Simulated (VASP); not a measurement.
VASP runs on Te (atoms displaced from the space group 152 structure) share one base input (LDA (Ceperley-Alder, Perdew-Zunger), plane waves, VASP's LDA PAW potentials (set 64)) and change the settings named in each case.

**INCAR**
```
SYSTEM = Te
PREC = Accurate
ENCUT = 300
EDIFF = 1E-6
NELM = 100
ALGO = Normal
LREAL = .FALSE.
LASPH = .TRUE.
ISMEAR = 0
SIGMA = 0.1
LMAXMIX = 4
LWAVE = .FALSE.
LCHARG = .FALSE.
ISIF = 2
```

**POSCAR**
```
Te
4.601350
  1.0000000000   0.0000000000   0.0000000000
 -0.5000000000   0.8660254056   0.0000000000
  0.0000000000   0.0000000000   1.2822454280
Te
3
direct
  0.2591570000   0.0001410000   0.3285940000
 -0.0015860000   0.2588040000   0.6733630000
  0.7424290000   0.7410550000  -0.0019570000
```

**KPOINTS**
```
Regular mesh
0
G
6 6 4
```

POTCAR, in this order: Te (LDA.64 set). Program: vasp_std.

The input is changed, and against the base run the energy per atom (σ→0) goes up by 0.080 eV/atom; the pressure rises by 1.24 GPa; the largest force rises by 0.193 eV/Å. Which change was made?
A. EDIFF = 1E-03, ENCUT = 150, KPOINTS 4×4×4 Γ-centred mesh
B. ENCUT = 240, GGA = PS, KPOINTS 2×2×2 Γ-centred mesh, POTCAR Te (PBE.64 set)
C. AEXX = 0.25, GGA = PE, HFSCREEN = 0.2, ISYM = 3, LHFCALC = .TRUE., PRECFOCK = Fast, KPOINTS 3×3×3 Γ-centred mesh, POTCAR Te (PBE.64 set)
D. ENCUT = 150, ISMEAR = -1, SIGMA = 0.5, KPOINTS 2×2×2 Γ-centred mesh shifted by (0.5, 0.5, 0.5)

D, ENCUT = 150, ISMEAR = -1, SIGMA = 0.5, KPOINTS 2×2×2 Γ-centred mesh shifted by (0.5, 0.5, 0.5)

A low cut-off's Pulay error usually lowers the computed pressure, so the rise here points to the coarse shifted mesh and the wide smearing.

The structure comes from a computed database's Te entry; how it stands against other phases isn't given here. The cell was not relaxed at this level, atoms are displaced from their ideal sites, and it may have been scaled.
